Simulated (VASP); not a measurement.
These are RPBE GGA, VASP's PBE PAW potentials (set 64) (plane waves; VASP 6.6.1) values and carry that method's errors.

VASP input:

### POSCAR
```
Yb
2.7900690
  0.0000000000   1.0000000536   1.0000000536
  1.0000000536   0.0000000000   1.0000000536
  1.0000000536   1.0000000536   0.0000000000
Yb
1
Direct
  0.0000000000   0.0000000000   0.0000000000
```

### KPOINTS
```
k-points along high-symmetry lines
15
Line-mode
Reciprocal
  0.000000   0.000000   0.000000 ! GAMMA
  0.500000   0.000000   0.500000 ! X

  0.500000   0.000000   0.500000 ! X
  0.625000   0.250000   0.625000 ! U

  0.375000   0.375000   0.750000 ! K
  0.000000   0.000000   0.000000 ! GAMMA

  0.000000   0.000000   0.000000 ! GAMMA
  0.500000   0.500000   0.500000 ! L

  0.500000   0.500000   0.500000 ! L
  0.500000   0.250000   0.750000 ! W

  0.500000   0.250000   0.750000 ! W
  0.500000   0.000000   0.500000 ! X
```

**INCAR**
```
SYSTEM = Yb
ICHARG = 11
PREC = Accurate
EDIFF = 1E-7
LASPH = .TRUE.   ! aspherical one-centre terms
ALGO = Normal
LREAL = .FALSE.
LWAVE = .FALSE.
LCHARG = .FALSE.
GGA = RP   ! RPBE
LORBIT = 11   ! lm-projected
LMAXMIX = 6   ! l cut-off of mixed one-centre charges
ENCUT = 520   ! plane-wave cut-off (eV)
SIGMA = 0.05   ! width (eV)
NELM = 100   ! most electronic steps
ISMEAR = 0   ! Gaussian
```

POTCAR, in this order: Yb_2 (PBE.64 set). Program: vasp_std. Read from the step before: CHGCAR.

Output

File OSZICAR:
```
       N       E                     dE             d eps       ncg     rms          rms(c)
DAV:   1     0.287009625917E+01    0.28701E+01   -0.43467E+03  1496   0.840E+02
DAV:   2    -0.137326924047E+01   -0.42434E+01   -0.41984E+01  1800   0.480E+01
DAV:   3    -0.140753023384E+01   -0.34261E-01   -0.34115E-01  2152   0.459E+00
DAV:   4    -0.140761788643E+01   -0.87653E-04   -0.87644E-04  1928   0.186E-01
DAV:   5    -0.140761814942E+01   -0.26298E-06   -0.26302E-06  2056   0.635E-03
DAV:   6    -0.140761814964E+01   -0.21930E-09   -0.14434E-09  1912   0.212E-04
   1 F= -.14076181E+01 E0= -.14054883E+01  d E =-.425968E-02
```

**OUTCAR**
```
 val. band max:        1.3017523042   @ k =   0.5000   0.5000   0.5000

 cond. band min:       1.3118565872   @ k =   0.5000   0.3393   0.6607



 k-point     1 :       0.0000    0.0000    0.0000
  band No.  band energies     occupation
      1     -22.0431      2.00000
      2     -22.0431      2.00000
      3     -22.0431      2.00000
      4      -3.3996      2.00000
      5       4.3040      0.00000
      6       4.3040      0.00000
      7       4.3040      0.00000
      8       6.1472      0.00000

 k-point     2 :       0.0357    0.0000    0.0357
  band No.  band energies     occupation
      1     -22.0455      2.00000
      2     -22.0440      2.00000
      3     -22.0440      2.00000
      4      -3.3663      2.00000
      5       4.2481      0.00000
      6       4.3192      0.00000
      7       4.3192      0.00000
      8       6.0804      0.00000

 k-point     3 :       0.0714    0.0000    0.0714
  band No.  band energies     occupation
      1     -22.0525      2.00000
      2     -22.0466      2.00000
      3     -22.0466      2.00000
      4      -3.2671      2.00000
      5       4.0927      0.00000
      6       4.3652      0.00000
      7       4.3652      0.00000
      8       5.8864      0.00000

 k-point     4 :       0.1071    0.0000    0.1071
  band No.  band energies     occupation
      1     -22.0637      2.00000
      2     -22.0508      2.00000
      3     -22.0508      2.00000
      4      -3.1033      2.00000
      5       3.8661      0.00000
      6       4.4428      0.00000
      7       4.4428      0.00000
      8       5.5857      0.00000

 k-point     5 :       0.1429    0.0000    0.1429
  band No.  band energies     occupation
      1     -22.0786      2.00000
      2     -22.0563      2.00000
      3     -22.0563      2.00000
      4      -2.8779      2.00000
      5       3.5994      0.00000
      6       4.5529      0.00000
      7       4.5529      0.00000
      8       5.2089      0.00000
...
```

The 4f electrons are frozen in the core of the lanthanide potential, so the levels of the filled 4f shell are missing from the bands. Yb comes out as a metal here: the "val. band max" and "cond. band min" lines give levels next to the Fermi level, closer together than the smearing width, and not the edges of a real gap. The density is held fixed in this step, so its total energy and stress have no physical meaning.

The compound is Yb in the fcc structure. It was relaxed first, which changed the volume by +6 %.
